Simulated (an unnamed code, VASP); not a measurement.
## Cross-check of ZnS between VASP and the unnamed code

Aim: how closely do two programs agree when they are given the same cell, functional and k mesh? The cell is generated by rule, not measured, and may not be a known phase. The structure shown is the start of the unnamed-code relaxation below; VASP solves that cell, so the two are compared at the walk's first step.

Calculated with the unnamed code; plane waves, with VASP 6.6.1 beside it; r2SCAN.

## 1. The structure

Symmetry: R3m, No. 160, trigonal system. Conventional cell: a = 4.002 Å, b = 4.002 Å, c = 9.185 Å, α = 90.00°, β = 90.00°, γ = 120.00°. Nearest to Zn lie 4 S at 2.30 to 2.43 Å. Nearest to S lie 4 Zn at 2.30 to 2.43 Å. Farther neighbours and most contacts between anions are not listed.

## 2. The unnamed code: relaxation, r2SCAN

The unnamed code runs on its default PAW (the set named soft_2) files.

The two programs are compared at the cell with which this relaxation starts, whose forces are those of its first step.

input.yaml

```yaml
crystal:
  lattice:
    - [4.002, 0.0, 0.0]
    - [-2.001, 3.4658336659, 0.0]
    - [0.0, 0.0, 9.1854501667]
  atoms:
    - { symbol: Zn, position: [0.0, 0.0, 0.0] }
    - { symbol: S, position: [0.0, 0.0, 0.25] }
    - { symbol: Zn, position: [0.3333333333, 0.6666666667, 0.3333333333] }
    - { symbol: S, position: [0.3333333333, 0.6666666667, 0.5833333333] }
    - { symbol: Zn, position: [0.6666666667, 0.3333333333, 0.6666666667] }
    - { symbol: S, position: [0.6666666667, 0.3333333333, 0.9166666667] }
kpoints:
  mp_grid: { grid: [8, 8, 4] }
scf:
  occupations: { method: fixed }
  max_iter: 120
hamiltonian:
  xc: r2scan
output: {}
relax:
  f_tol: 0.01
  max_steps: 40
  cell: { fix: [a, b, angles] }
```

Run with:

```
$ dft run input.yaml --threads 4 --pin off --max-ram 10240MiB --backend cpu --events-out ev --progress --plain --runs-dir out
```

Numbers of over 12 decimals in the logs are rounded to 6 here.

The log of the run:

```text
Engine: dft, x86_64-unknown-linux-gnu
Pseudopotentials: kind: paw
Pseudopotential: Zn, paw, valence charge 12, recommended cutoff 500 eV (meta_gga), Zn.paw
Pseudopotential: S, paw, valence charge 6, recommended cutoff 500 eV (meta_gga), S.paw
Functional definition: r2SCAN
  parameter k0 = 0.174
  parameter k1 = 0.065
  parameter a1 = 4.9479
  exchange = r2scan_x(k0 = k0, k1 = k1, a1 = a1)
  correlation = r2scan_c
Crystal: 6 atoms, lattice volume = 127.405 Å³
Basis set: ecut = 500 eV, 3267 PW (Γ), exchange–correlation on 120×120×288 points (64 copies of the dense FFT grid, shifted against one another)
Bands: 33, of which v1, the nominal top of the filled ones, is band 27 counted from 1 (26 counted from 0)
Symmetry: 18 space group operations
Space group: R3m (ITA 160), of the structure as read, at distance tolerance 5.0e-5 Å
k-points: 35 of 256 (time reversal used)
Non-local potential: Zn, projectors of the file, l = 0: 2, l = 1: 2, l = 2: 3, l = 3: 1
Non-local potential: S, projectors of the file, l = 0: 2, l = 1: 2, l = 2: 2
PAW form: soft (Blöchl's): semilocal exchange-correlation on the pseudo side does not see the compensation charge
PAW frozen core: Zn, regenerated for the run's functional (the file was generated under x = pbe(κ = 0.804, μ = 0.219515), c = pbe(β = 0.066725))
PAW frozen core: S, regenerated for the run's functional (the file was generated under x = pbe(κ = 0.804, μ = 0.219515), c = pbe(β = 0.066725))
PAW one-centre angular grid: Zn, 590 points (default); XC on 261 of its mesh's 2673 points in the sphere
PAW one-centre angular grid: S, 302 points (default); XC on 160 Gauss nodes
Initial density: superposition of atomic densities (neutral atoms: chi_scale 0, normalization atom), corrected by the library's trained network
Initial wavefunctions: pseudopotential atomic-orbital guess
Functional: x = r2scan, c = r2scan; τ floored in thin density (d = 2e-4 eV/Å³)
SCF iter   1: F=—  HF=-12700.057711 eV  |F-HF|=—  |Δ(HF+E_count)|=         —  Δρ=1.50e-2  dr2=1.39e-1  dr2_τ=1.55e-2  ethr=1.77e-3  ⟨swp⟩=4.7  Hψ=4126  notcnv=0  defer=105
preconditioner: auto → Resta (q_TF=auto, 2.365 Å⁻¹)  ε∞=5.8  [insulator: Δε(μ)=2.178 eV  Ē_g=11.074 eV  n_scr=36 (ndim 8)  ℏωp=24.2 eV  f_vac=0.044  ε∞_Penn≈5.8]
SCF iter   2: F=—  HF=-12700.047814 eV  |F-HF|=—  |Δ(HF+E_count)|=   9.90e-3  Δρ=2.33e-3  dr2=4.61e-3  dr2_τ=7.89e-4  ethr=2.58e-4  ⟨swp⟩=2.2  Hψ=2381  notcnv=0  defer=118
SCF iter   3: F=—  HF=-12700.043201 eV  |F-HF|=—  |Δ(HF+E_count)|=   4.61e-3  Δρ=3.17e-3  dr2=5.97e-3  dr2_τ=4.41e-5  ethr=8.54e-6  ⟨swp⟩=2.3  Hψ=2027  notcnv=0  defer=99
automatic band count: iteration 3 solves 32 bands in place of 33: the levels show a gap, and the empty bands left out lie too high to hold charge; the band table lists the bands solved (type scf.n_extra_bands for more)
SCF iter   4: F=—  HF=-12700.042733 eV  |F-HF|=—  |Δ(HF+E_count)|=   4.67e-4  Δρ=7.33e-4  dr2=3.85e-4  dr2_τ=1.21e-5  ethr=8.54e-6  ⟨swp⟩=3.0  Hψ=1726  notcnv=0  defer=99
SCF iter   5: F=—  HF=-12700.042780 eV  |F-HF|=—  |Δ(HF+E_count)|=   4.67e-5  Δρ=1.65e-4  dr2=3.33e-5  dr2_τ=7.49e-7  ethr=7.12e-7  ⟨swp⟩=2.2  Hψ=2011  notcnv=0  defer=26
SCF iter   6: F=—  HF=-12700.042788 eV  |F-HF|=—  |Δ(HF+E_count)|=   7.61e-6  Δρ=4.51e-5  dr2=1.97e-6  dr2_τ=1.11e-8  ethr=6.17e-8  ⟨swp⟩=2.0  Hψ=2042  notcnv=0  defer=25
SCF iter   7: F=—  HF=-12700.042788 eV  |F-HF|=—  |Δ(HF+E_count)|=   7.30e-7  Δρ=8.27e-6  dr2=1.00e-7  dr2_τ=1.76e-9  ethr=3.64e-9  ⟨swp⟩=2.0  Hψ=2041  notcnv=0  defer=25
SCF iter   8: F=-12700.042789 eV  HF=-12700.042789 eV  |F-HF|=1.76e-9  |Δ(HF+E_count)|=   4.12e-8  Δρ=1.41e-6  dr2=3.10e-9  dr2_τ=5.34e-11  ethr=1.85e-10  ⟨swp⟩=4.0  Hψ=4062  notcnv=0
SCF 1 converged in 8 iterations: F = -12700.042789 eV  dr2 = 3.10e-9
  greatest PAW one-centre occupation: 0.984 electrons in one spin orbital (limit 2), on the Zn atom at site 4 (counted from 0), in its partial waves of l = 2
relax step   1: F+E_penalty+E_count = -12700.04278854 eV  Δ(F+E_penalty+E_count) = +0.000e0 eV  max|allowed force component| = 3.336e-1 eV/Å  Δτ_max = 0.0000 Å  P = -4.928 GPa  Ω = 127.405 Å³  fix = [a, b, alpha, beta, gamma]  reactions: a -7.461, b -7.461 GPa  (8 SCF iters, dr2 threshold 1.00e-7 eV, accepted)
[...]
relax step   2: F+E_penalty+E_count = -12700.06762912 eV  Δ(F+E_penalty+E_count) = -2.484e-2 eV  max|allowed force component| = 2.045e-1 eV/Å  Δτ_max = 0.0186 Å  P = -4.401 GPa  Ω = 125.868 Å³  energy of the carried Pulay correction = +3.219e-4 eV  fix = [a, b, alpha, beta, gamma]  reactions: a -7.086, b -7.086 GPa  (7 SCF iters, dr2 threshold 6.00e-7 eV, accepted)
[...]
relax step   3: F+E_penalty+E_count = -12700.07784040 eV  Δ(F+E_penalty+E_count) = -1.021e-2 eV  max|allowed force component| = 1.223e-2 eV/Å  Δτ_max = 0.0183 Å  P = -4.696 GPa  Ω = 125.920 Å³  energy of the carried Pulay correction = +3.110e-4 eV  fix = [a, b, alpha, beta, gamma]  reactions: a -6.936, b -6.936 GPa  (6 SCF iters, dr2 threshold 6.00e-7 eV, accepted)
[...]
relax step   4: F+E_penalty+E_count = -12700.07799397 eV  Δ(F+E_penalty+E_count) = -1.536e-4 eV  max|allowed force component| = 4.372e-4 eV/Å  Δτ_max = 0.0003 Å  P = -4.610 GPa  Ω = 125.761 Å³  energy of the carried Pulay correction = +3.446e-4 eV  fix = [a, b, alpha, beta, gamma]  reactions: a -6.913, b -6.913 GPa  (4 SCF iters, dr2 threshold 1.17e-7 eV, accepted)
[...]
relax step   5: F+E_penalty+E_count = -12700.07766320 eV  Δ(F+E_penalty+E_count) = +3.308e-4 eV  max|allowed force component| = 4.417e-4 eV/Å  Δτ_max = 0.0000 Å  P = -4.612 GPa  Ω = 125.761 Å³  fix = [a, b, alpha, beta, gamma]  reactions: a -6.915, b -6.915 GPa  stress off target by 7.42e-3 GPa on what of the cell is left free  SCF on the basis re-selected at this cell (its energy is not comparable with the rows above)  (6 SCF iters)
basis re-selected at this cell: Δ(F+E_penalty+E_count) = +3.308e-4 eV, ΔP = -0.003 GPa vs the last step (what re-selecting the basis moved, of the pressure what is left beyond the Pulay correction that the steps carried, after the strain that the cell walked since its last selection, with what the two solves' SCF thresholds leave and, on support functions, any second-order correction that the steps lacked; it is no m [...]
SCF converged after 6 iterations
Free energy (F): -12700.077663 eV
Harris-Foulkes:  -12700.077663 eV  (|F-HF|=1.64e-11)
Internal energy: -12700.077663 eV  (E = F + TS)
E sigma→0 (E₀):  -12700.077663 eV
Fermi energy:    4.938811 eV
--- Per-component energies (eV) ---
  E_band       = -38.192926
  E_kinetic    = 707.292042
  E_local      = -6256.116872  (includes V_loc(G=0)·N_el)
  E_nonlocal   = 1941.738023
  E_hartree    = 2619.990400
  E_xc         = -644.114519
  E_vxc        = -440.150099  (∫ρ·V_xc dr)
  E_paw        = -7382.338455  (= ΣΔE_a)
  E_vpaw       = -1252.752267  (= ΣTr[D̂ρ^β])
  E_aug_tail   = -0.000145  (compensation charges beyond the density's cutoff)
  E_vtau       = 21.815495  (kinetic-family band-sum trace: ∫τ·v_τ [+ j·A + Jᵃ·Aᵃ] dr)
  E_ewald      = -3685.650981
  E_core_change = -0.877156  (= ΣΔE_core)
  E_smearing   = -0.000000  (= −TS)
  E_closure    = 0.000000  (closes the sum)
  Σ components = -12700.077663   (vs F -12700.077663, Δ=0.00e0)
--- Forces (eV/Å), atoms counted from 1 ---
  atom   1  Zn    -0.00000000     0.00000000    -0.00044285
  atom   2  S      0.00000000    -0.00000000     0.00044047
  atom   3  Zn    -0.00000000     0.00000000    -0.00044285
  atom   4  S      0.00000000    -0.00000000     0.00044047
  atom   5  Zn    -0.00000000     0.00000000    -0.00044285
  atom   6  S      0.00000000    -0.00000000     0.00044047
  max |Σ_I F_I| component: 7.15e-6 eV/Å
--- Stress (GPa, compression-positive) ---
       -6.914696       0.000000      -0.000000
        0.000000      -6.914696      -0.000000
       -0.000000      -0.000000      -0.007421
  P = ⅓ Tr σ = -4.6123 GPa (-46.123 kbar)
--- Relaxed structure (4 steps of the walk, 4 accepted, 1 SCFs on fresh bases) ---
  F+E_penalty+E_count = -12700.07766320 eV   max|allowed force component| = 4.417e-4 eV/Å   (the final SCF, on the basis selected at the relaxed cell)
  cell:  # Å, volume = 125.7607 Å³
    - [4.002000, 0, 0]
    - [-2.001000, 3.465834, 0]
    - [0, 0, 9.066928]
  atoms:
    - { symbol: Zn, position: [0, 0, -0.00399137] }
    - { symbol: S, position: [0, 0, 0.253991] }
    - { symbol: Zn, position: [0.333333, 0.666667, 0.329342] }
    - { symbol: S, position: [0.333333, 0.666667, 0.587325] }
    - { symbol: Zn, position: [0.666667, 0.333333, 0.662675] }
    - { symbol: S, position: [0.666667, 0.333333, 0.920658] }
```

Wall time 21 s (4 threads of Intel Xeon Platinum 8488C (Sapphire Rapids), shared host); peak memory 0.76 GiB.

## 3. VASP: single point, r2SCAN, start cell

The same cell, functional and mesh now go to VASP, with its own data sets.

Lines of VASP's logs that name or quote its potential files are left out.

INCAR

```
SYSTEM = ZnS
PREC = Accurate
ENCUT = 440
EDIFF = 1E-06
NELM = 120
ISMEAR = 0
SIGMA = 0.01
LREAL = .FALSE.
ALGO = Normal
METAGGA = R2SCAN
LASPH = .TRUE.
NBANDS = 33
LORBIT = 11
LWAVE = .FALSE.
LCHARG = .FALSE.
ISIF = 2
GGA_COMPAT = .FALSE.
EFERMI = MIDGAP
LMIXTAU = .TRUE.
KPAR = 2
```

POSCAR

```
ZnS
1.0
    4.0020000000      0.0000000000      0.0000000000
   -2.0010000000      3.4658340000      0.0000000000
    0.0000000000      0.0000000000      9.1854500000
Zn S
3 3
Direct
    0.0000000000      0.0000000000      0.0000000000
    0.3333333333      0.6666666667      0.3333333696
    0.6666666667      0.3333333333      0.6666666304
    0.0000000000      0.0000000000      0.2500000544
    0.3333333333      0.6666666667      0.5833333152
    0.6666666667      0.3333333333      0.9166666848
```

KPOINTS

```
Automatic mesh
0
Gamma
8 8 4
0 0 0
```

The projector-augmented-wave data sets are Zn and S (PBE family, release 64).

Run with:

```
$ mpirun -np 2 vasp_std
```

The log of the run:

```text
[banner, memory and clock lines left out]
running    2 mpi-ranks, on    1 nodes
 distrk:  each k-point on    1 cores,    2 groups
 distr:  one band on    1 cores,    1 groups

 POSCAR found type information on POSCAR ZnS
 POSCAR found :  2 types and       6 ions
|                                                                             |
|               ----> ADVICE to this user running VASP <----                  |
|                                                                             |
|     You enforced a specific xc type in the INCAR file but a different       |
|     [... a line on the potential file left out ...]
|     I HOPE YOU KNOW WHAT YOU ARE DOING!                                     |
|                                                                             |

 LDA part: xc-table for (None), standard interpolation
 POSCAR, INCAR and KPOINTS ok, starting setup
 FFT: planning ... GRIDC
 FFT: planning ... GRID_SOFT
 FFT: planning ... GRID
 WAVECAR not read
 entering main loop
       N       E                     dE             d eps       ncg     rms          rms(c)
DAV:   1     0.334784468963E+03    0.33478E+03   -0.23801E+04  2310   0.175E+03
DAV:   2    -0.218722046205E+02   -0.35666E+03   -0.34753E+03  2382   0.389E+02
DAV:   3    -0.643788243407E+02   -0.42507E+02   -0.42227E+02  2663   0.134E+02
DAV:   4    -0.656227123107E+02   -0.12439E+01   -0.12414E+01  2785   0.236E+01
DAV:   5    -0.656426150993E+02   -0.19903E-01   -0.19893E-01  2777   0.290E+00    0.110E+01
DAV:   6    -0.604763154390E+02    0.51663E+01   -0.50365E+00  3142   0.495E+01    0.102E+01
DAV:   7    -0.563491596920E+02    0.41272E+01   -0.15718E+00  2360   0.107E+01    0.537E+00
DAV:   8    -0.582361924110E+02   -0.18870E+01   -0.56572E-01  2326   0.628E+00    0.130E+00
DAV:   9    -0.535567412448E+02    0.46795E+01   -0.19345E+00  2532   0.105E+01    0.226E+00
DAV:  10    -0.558918259697E+02   -0.23351E+01   -0.85924E-01  2344   0.676E+00    0.431E-01
DAV:  11    -0.559131802691E+02   -0.21354E-01   -0.27266E-02  2774   0.123E+00    0.378E-01
DAV:  12    -0.559459618205E+02   -0.32782E-01   -0.84920E-04  2678   0.197E-01    0.369E-01
DAV:  13    -0.560368520651E+02   -0.90890E-01   -0.94957E-03  2369   0.699E-01    0.346E-01
DAV:  14    -0.562755329873E+02   -0.23868E+00   -0.12770E-01  2343   0.249E+00    0.409E-01
[...]
DAV:  30    -0.562812973835E+02    0.34954E-03   -0.83780E-04  2928   0.474E-01    0.233E-01
DAV:  31    -0.562812214504E+02    0.75933E-04   -0.49210E-04  3246   0.274E-01    0.926E-02
DAV:  32    -0.562812343792E+02   -0.12929E-04   -0.12220E-04  2542   0.759E-02    0.573E-02
DAV:  33    -0.562812499707E+02   -0.15591E-04   -0.18005E-05  3154   0.445E-02    0.425E-02
DAV:  34    -0.562812714206E+02   -0.21450E-04   -0.17033E-05  3144   0.495E-02    0.180E-02
DAV:  35    -0.562812572653E+02    0.14155E-04   -0.56907E-06  2338   0.163E-02    0.129E-02
DAV:  36    -0.562812589733E+02   -0.17080E-05   -0.26150E-07  1197   0.344E-03    0.101E-02
DAV:  37    -0.562812585860E+02    0.38731E-06   -0.72101E-07  1493   0.702E-03
   1 F= -.56281259E+02 E0= -.56281259E+02  d E =0.000000E+00
```

Hardware: 2 MPI ranks of Intel Xeon Platinum 8488C (Sapphire Rapids), shared host.

OUTCAR, selected parts (step 3):

```text
ion  position               nearest neighbor table
   1  0.000  0.000  0.000-   4 2.30   6 2.43   6 2.43   6 2.43
   2  0.333  0.667  0.333-   5 2.30   4 2.43   4 2.43   4 2.43
   3  0.667  0.333  0.667-   6 2.30   5 2.43   5 2.43   5 2.43
   4  0.000  0.000  0.250-   1 2.30   2 2.43   2 2.43   2 2.43
   5  0.333  0.667  0.583-   2 2.30   3 2.43   3 2.43   3 2.43
   6  0.667  0.333  0.917-   3 2.30   1 2.43   1 2.43   1 2.43

  LATTYP: Found a hexagonal cell.
 ALAT       =     4.0020000000
 C/A-ratio  =     2.2952148926

 Subroutine GETGRP returns: Found  6 space group operations
 (whereof  6 operations were pure point group operations)

The static configuration has the point symmetry C_3v.

 Found     35 irreducible k-points:

   k-points           NKPTS =     35   k-points in BZ     NKDIM =     35   number of bands    NBANDS=     33

   dimension x,y,z NGX =    28 NGY =   28 NGZ =   64
   dimension x,y,z NGXF=    56 NGYF=   56 NGZF=  128

   ENCUT  =  440.0 eV  32.34 Ry    5.69 a.u.   6.84  6.84 15.71*2*pi/ulx,y,z

   NELECT =      54.0000    total number of electrons

 k-points in reciprocal lattice and weights: Automatic mesh
   0.00000000  0.00000000  0.00000000       0.004
   0.12500000 -0.00000000  0.00000000       0.023
   0.25000000 -0.00000000  0.00000000       0.023
   0.37500000 -0.00000000  0.00000000       0.023
   0.50000000 -0.00000000  0.00000000       0.012
   0.12500000  0.12500000  0.00000000       0.023
   0.25000000  0.12500000  0.00000000       0.047
   0.37500000  0.12500000  0.00000000       0.047
   0.25000000  0.25000000  0.00000000       0.023
[...]
0.25000000  0.25000000  0.50000000       0.023
   0.37500000  0.25000000  0.50000000       0.023

 average (electrostatic) potential at core
       1 -42.3146       2 -42.3154       3 -42.3146       4 -92.1022       5 -92.1022
       6 -92.1022

 E-fermi :   2.3708

 k-point     1 :       0.0000    0.0000    0.0000
  band No.  band energies     occupation
    ...
     23       0.3668      2.00000
     24       0.3668      2.00000
     25       1.1140      2.00000
     26       1.1140      2.00000
     27       1.2727      2.00000
     28       3.4689      0.00000
     29       4.6366      0.00000
     30       4.6372      0.00000
     31       7.8328      0.00000
     32       7.8328      0.00000
    ...

 k-point     2 :       0.1250   -0.0000    0.0000
  band No.  band energies     occupation
    ...
     23       0.0765      2.00000
     24       0.2343      2.00000
     25       0.4399      2.00000
     26       0.9428      2.00000
     27       1.1310      2.00000
     28       4.2637      0.00000
     29       5.2098      0.00000
     30       5.2643      0.00000
     31       7.7200      0.00000
     32       7.7996      0.00000
    ...

 k-point     3 :       0.2500   -0.0000    0.0000
  band No.  band energies     occupation
    ...
     23      -0.5021      2.00000
     24      -0.4874      2.00000
     25       0.2736      2.00000
     26       0.5639      2.00000
     27       0.7215      2.00000
     28       5.2301      0.00000
     29       5.5586      0.00000
     30       6.0987      0.00000
     31       6.9650      0.00000
     32       7.8962      0.00000
    ...

  Total       -6.0612055     -6.0612067     -0.0109255      0.0000000      0.0000000      0.0000000
  in kB      -76.2226970    -76.2227116     -0.1373939      0.0000000      0.0000000      0.0000000
  external PRESSURE =     -50.8609342 kB  Pullay stress =       0.0000000 kB

  energy-cutoff  :      440.00
  volume of cell :      127.40
      direct lattice vectors                 reciprocal lattice vectors
     4.002000000  0.000000000  0.000000000     0.249875062  0.144265421  0.000000000
    -2.001000000  3.465834000  0.000000000     0.000000000  0.288530841  0.000000000
     0.000000000  0.000000000  9.185450000     0.000000000  0.000000000  0.108867829

 POSITION                                       TOTAL-FORCE (eV/Angst)
 -----------------------------------------------------------------------------------
      0.00000      0.00000      0.00000        -0.000000      0.000000     -0.338277
     -0.00000      2.31056      3.06182         0.000000     -0.000000     -0.338277
      2.00100      1.15528      6.12363        -0.000000      0.000000     -0.338277
      0.00000      0.00000      2.29636         0.000000     -0.000000      0.338277
     -0.00000      2.31056      5.35818        -0.000000     -0.000000      0.338277
      2.00100      1.15528      8.42000         0.000000     -0.000000      0.338277
 -----------------------------------------------------------------------------------
    total drift:                               -0.000003     -0.000016     -0.028909

  FREE ENERGIE OF THE ION-ELECTRON SYSTEM (eV)
  ---------------------------------------------------
  free  energy   TOTEN  =       -56.2812585860 eV

  energy  without entropy=      -56.2812585860  energy(sigma->0) =      -56.28125859

 total charge
# of ion       s       p       d       tot
------------------------------------------
    1        0.482   0.418   9.812  10.711
    2        0.482   0.418   9.812  10.711
    3        0.482   0.418   9.812  10.711
    4        1.306   2.430   0.000   3.735
    5        1.306   2.430   0.000   3.735
    6        1.306   2.430   0.000   3.735
--------------------------------------------------
tot          5.364   8.542  29.435  43.340

[... 3 further parts left out ...]
```

The run ends at a pressure of -5.09 GPa, with forces up to 0.34 eV/Å.

## 4. Side by side

Known differences besides the potentials themselves: VASP keeps PBE cores, the unnamed code makes them for the functional; fixed occupations in the unnamed code, narrow Gaussian smearing in VASP; the cutoff is 500 eV in the unnamed code and 440 eV in VASP. Total energies have different zeros and are not compared.

Forces (eV/Å; atoms numbered as in POSCAR):

```tsv
atom	unnamed code x, y, z	VASP x, y, z
Zn1	0.000, 0.000, -0.334	0.000, 0.000, -0.338
Zn2	0.000, 0.000, -0.334	0.000, 0.000, -0.338
Zn3	0.000, 0.000, -0.334	0.000, 0.000, -0.338
S4	0.000, 0.000, 0.334	0.000, 0.000, 0.338
S5	0.000, 0.000, 0.334	0.000, 0.000, 0.338
S6	0.000, 0.000, 0.334	0.000, 0.000, 0.338
```

The forces differ by 2.7 meV/Å r.m.s., which is 1.4 % of the r.m.s. force of 0.195 eV/Å (both taken over all components).

## 5. What came out

| Property | Result |
| --- | --- |
| r.m.s. force difference (single point, r2SCAN, start cell) | 2.7 meV/Å |

The r.m.s. force difference is 2.7 meV/Å (single point, r2SCAN, start cell), within the 12 meV/Å picked in this series as the mark of a large difference. Such differences can come from data sets, numerical settings and the points named under the comparisons, not from the functional's error against experiment.

[Lines on the potential files, build, host, timing and source positions are cut from VASP's logs without a mark.]

[Logs are printed without paths, hosts, clocks, repeated set-up lines and the standing remarks that a program may print on its own settings, such as how far it seeks lower states.]

[Hosts, paths, dates, database ids (printed as entryN), source tags and the programs' standing remarks are cut or masked in the printed files.]

[VASP runs that did not converge can be left out without a line of their own.]
